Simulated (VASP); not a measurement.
Calculation: PBEsol GGA, VASP's PBE PAW potentials (set 64) (plane waves; VASP).

VASP input:

**INCAR**
```
SYSTEM=TiSe2
ALGO=Normal   ! blocked Davidson
ISIF=2   ! forces and stress, cell fixed
LCHARG=F
PREC=Accurate
LWAVE=F
EDIFF=1E-7   ! SCF stop (eV)
SIGMA=0.1
NELM=100   ! most electronic steps
ISMEAR=1   ! Methfessel-Paxton
GGA=PS
ENCUT=480
LMAXMIX=4
LREAL=F
LASPH=T   ! aspherical one-centre terms
```

### POSCAR
```
TiSe2
1
    1.7387150359    -3.0115428490    -0.0000000000
    1.7387150359     3.0115428490    -0.0000000000
    0.0000000000     0.0000000000     5.8973799444
Ti Se
1 2
Direct
  0.0000000000   0.0000000000   0.0000000000
  0.3333330000   0.6666670000   0.2619488643
  0.6832697855   0.3167302145   0.7380511357
```

File KPOINTS:
```
Automatic mesh
0
Gamma
10 10 6
0 0 0
```

POTCAR, in this order: Ti_sv Se (PBE.64 set). Program: vasp_std.

The resulting files:

OSZICAR:
```
       N       E                     dE             d eps       ncg     rms          rms(c)
DAV:   1     0.191643099795E+03    0.19164E+03   -0.11240E+04  5504   0.140E+03
DAV:   2    -0.313471616264E+01   -0.19478E+03   -0.19280E+03  5968   0.359E+02
DAV:   3    -0.218519198647E+02   -0.18717E+02   -0.18283E+02  8584   0.100E+02
DAV:   4    -0.223468179619E+02   -0.49490E+00   -0.49470E+00  6728   0.169E+01
DAV:   5    -0.223675024086E+02   -0.20684E-01   -0.20683E-01  8848   0.289E+00    0.130E+01
DAV:   6    -0.209952669646E+02    0.13722E+01   -0.44120E+01  7368   0.491E+01    0.106E+01
DAV:   7    -0.197186544063E+02    0.12766E+01   -0.26833E+01  7856   0.342E+01    0.493E+00
DAV:   8    -0.194884525128E+02    0.23020E+00   -0.36254E+00  6896   0.145E+01    0.194E+00
DAV:   9    -0.194425196790E+02    0.45933E-01   -0.42645E-01  6976   0.498E+00    0.380E-01
DAV:  10    -0.194437830127E+02   -0.12633E-02   -0.14968E-02  6048   0.110E+00    0.217E-01
DAV:  11    -0.194438140321E+02   -0.31019E-04   -0.15725E-02  8400   0.815E-01    0.175E-01
DAV:  12    -0.194433001817E+02    0.51385E-03   -0.30055E-03  7664   0.359E-01    0.395E-02
DAV:  13    -0.194433046382E+02   -0.44565E-05   -0.44326E-05  6024   0.585E-02    0.189E-02
DAV:  14    -0.194432983170E+02    0.63212E-05   -0.39741E-05  8640   0.385E-02    0.414E-03
DAV:  15    -0.194432981942E+02    0.12276E-06   -0.94973E-07  5656   0.695E-03    0.171E-03
DAV:  16    -0.194432982073E+02   -0.13114E-07   -0.36137E-07  5728   0.322E-03
   1 F= -.19443298E+02 E0= -.19443295E+02  d E =-.100812E-04
```

### OUTCAR
```
------------------------ aborting loop because EDIFF is reached ----------------------------------------
  FORCE on cell =-STRESS in cart. coord.  units (eV):
  Direction    XX          YY          ZZ          XY          YZ          ZX
  --------------------------------------------------------------------------------------
  Total       -0.1577170      0.3361269      0.2253527      0.0000000     -0.8622902      0.0000000
  in kB       -4.0914992      8.7198145      5.8461084      0.0000000    -22.3695623      0.0000000
  external PRESSURE =       3.4914746 kB  Pullay stress =       0.0000000 kB
  volume of cell :       61.76
      direct lattice vectors                 reciprocal lattice vectors
     1.738715036 -3.011542849  0.000000000     0.287568687 -0.166027855  0.000000000
     1.738715036  3.011542849  0.000000000     0.287568687  0.166027855  0.000000000
     0.000000000  0.000000000  5.897379944     0.000000000  0.000000000  0.169566826
 POSITION                                       TOTAL-FORCE (eV/Angst)
 -----------------------------------------------------------------------------------
      0.00000      0.00000      0.00000         0.000000     -0.235962      0.073275
      1.73872      1.00385      1.54481         0.000000     -0.185741     -0.006259
      1.73872     -1.10385      4.35257         0.000000      0.421703     -0.067016
 -----------------------------------------------------------------------------------
    total drift:                               -0.000000     -0.000040      0.000015
  FREE ENERGIE OF THE ION-ELECTRON SYSTEM (eV)
  ---------------------------------------------------
  free  energy   TOTEN  =       -19.4432982073 eV

  energy  without entropy=      -19.4432881261  energy(sigma->0) =      -19.44329485
```
(Selected blocks of OUTCAR.)

Without a dispersion term in the relaxation, distances and binding between the weakly bound layers, chains or molecules are unreliable, and so is what depends on them.

The compound is TiSe2 in the 1T layered structure. This cell was strained or had an atom moved on purpose.
